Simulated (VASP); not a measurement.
A VASP calculation is set up with these files.

INCAR:
```
SYSTEM = KBr
PREC = Accurate
ENCUT = 400
EDIFF = 1E-6
NELM = 100
ALGO = Normal
LREAL = .FALSE.
LASPH = .TRUE.
ISMEAR = 0
SIGMA = 0.05
GGA = PE
LMAXMIX = 4
LWAVE = .FALSE.
LCHARG = .FALSE.
ISIF = 2
```

**KPOINTS**
```
Automatic mesh
0
Gamma
5 5 5
0 0 0
```

### POSCAR
```
KBr
1
    0.0000000000     3.3000000000     3.3000000000
    3.3000000000     0.0000000000     3.3000000000
    3.3000000000     3.3000000000     0.0000000000
K Br
1 1
Cartesian
  0.0000000000   0.0000000000   0.0000000000
  0.5000000000   0.5000000000   0.5000000000
```

POTCAR, in this order: K_sv Br (PBE.64 set). Program: vasp_std.

Output of the run:

**standard output**
```
 POSCAR found type information on POSCAR K Br
 POSCAR found :  2 types and       2 ions
 Reading from existing POTCAR
 Reading from existing POTCAR
 LDA part: xc-table for (Slater+PW92), standard interpolation

 -----------------------------------------------------------------------------
|                                                                             |
|           W    W    AA    RRRRR   N    N  II  N    N   GGGG   !!!           |
|           W    W   A  A   R    R  NN   N  II  NN   N  G    G  !!!           |
|           W    W  A    A  R    R  N N  N  II  N N  N  G       !!!           |
|           W WW W  AAAAAA  RRRRR   N  N N  II  N  N N  G  GGG   !            |
|           WW  WW  A    A  R   R   N   NN  II  N   NN  G    G                |
|           W    W  A    A  R    R  N    N  II  N    N   GGGG   !!!           |
|                                                                             |
|     The distance between some ions is very small. Please check the          |
|     nearest-neighbor list in the OUTCAR file.                               |
|     I HOPE YOU KNOW WHAT YOU ARE DOING!                                     |
|                                                                             |
 -----------------------------------------------------------------------------

 POSCAR, INCAR and KPOINTS ok, starting setup
 WAVECAR not read
 entering main loop
       N       E                     dE             d eps       ncg     rms          rms(c)
DAV:   1     0.245968603067E+03    0.24597E+03   -0.79885E+03   576   0.978E+02
DAV:   2     0.160541170478E+03   -0.85427E+02   -0.77662E+02   568   0.265E+02
DAV:   3     0.154351887101E+03   -0.61893E+01   -0.59918E+01   492   0.619E+01
DAV:   4     0.153999356246E+03   -0.35253E+00   -0.34626E+00   700   0.143E+01
DAV:   5     0.153990073691E+03   -0.92826E-02   -0.92643E-02   584   0.196E+00    0.730E+02
DAV:   6     0.163032187061E+03    0.90421E+01   -0.30005E+01   476   0.560E+01    0.441E+02
DAV:   7     0.163152229961E+03    0.12004E+00   -0.74029E+00   672   0.241E+01    0.170E+01
DAV:   8     0.163342427135E+03    0.19020E+00   -0.15620E+00   636   0.116E+01    0.286E+01
DAV:   9     0.163337969242E+03   -0.44579E-02   -0.43028E-01   480   0.616E+00    0.157E+01
DAV:  10     0.163376954597E+03    0.38985E-01   -0.79076E-02   488   0.232E+00    0.282E+00
DAV:  11     0.163377232580E+03    0.27798E-03   -0.10715E-02   652   0.765E-01    0.131E+00
DAV:  12     0.163377688596E+03    0.45602E-03   -0.71767E-04   620   0.236E-01    0.635E-01
DAV:  13     0.163377745823E+03    0.57227E-04   -0.21994E-04   608   0.122E-01    0.583E-01
DAV:  14     0.163377753267E+03    0.74440E-05   -0.29428E-05   552   0.567E-02    0.233E-01
DAV:  15     0.163377753545E+03    0.27806E-06   -0.31374E-06   568   0.140E-02
   1 F= 0.16337775E+03 E0= 0.16338111E+03  d E =-.670698E-02
```

**OUTCAR**
```
------------------------ aborting loop because EDIFF is reached ----------------------------------------
  FORCE on cell =-STRESS in cart. coord.  units (eV):
  Direction    XX          YY          ZZ          XY          YZ          ZX
  --------------------------------------------------------------------------------------
  Total      186.6758087    186.6758087    186.6758087    188.7546332    188.7546332    188.7546332
  in kB     4161.2787491   4161.2787491   4161.2787491   4207.6188093   4207.6188093   4207.6188093
  external PRESSURE =    4161.2787491 kB  Pullay stress =       0.0000000 kB
  volume of cell :       71.87
      direct lattice vectors                 reciprocal lattice vectors
     0.000000000  3.300000000  3.300000000    -0.151515152  0.151515152  0.151515152
     3.300000000  0.000000000  3.300000000     0.151515152 -0.151515152  0.151515152
     3.300000000  3.300000000  0.000000000     0.151515152  0.151515152 -0.151515152
  FREE ENERGIE OF THE ION-ELECTRON SYSTEM (eV)
  ---------------------------------------------------
  free  energy   TOTEN  =       163.3777535453 eV

  energy  without entropy=      163.3844605242  energy(sigma->0) =      163.38110703
```
(Selected blocks of OUTCAR.)

**Question.** From input and log, find the fault in this run and mend it.

**Answer.** The cause: fractional coordinates stand under the word Cartesian. The run ends without an error. Against the sound run, the energy per atom (σ→0) goes up by 84.798 eV/atom; the pressure goes up by 415.39 GPa; the band gap falls by 4.43 eV. To mend it, correct POSCAR.
POSCAR:
```
KBr
1
    0.0000000000     3.3000000000     3.3000000000
    3.3000000000     0.0000000000     3.3000000000
    3.3000000000     3.3000000000     0.0000000000
K Br
1 1
Direct
  0.0000000000   0.0000000000   0.0000000000
  0.5000000000   0.5000000000   0.5000000000
```
The mended run (PBE GGA, plane waves, VASP's PBE PAW potentials (set 64)) converges, and its OSZICAR ends with
```
   1 F= -.62146744E+01 E0= -.62146744E+01  d E =-.504618E-12
```

The compound is KBr in the rock salt structure. The cell was not relaxed at this level, atoms are displaced from their ideal sites.
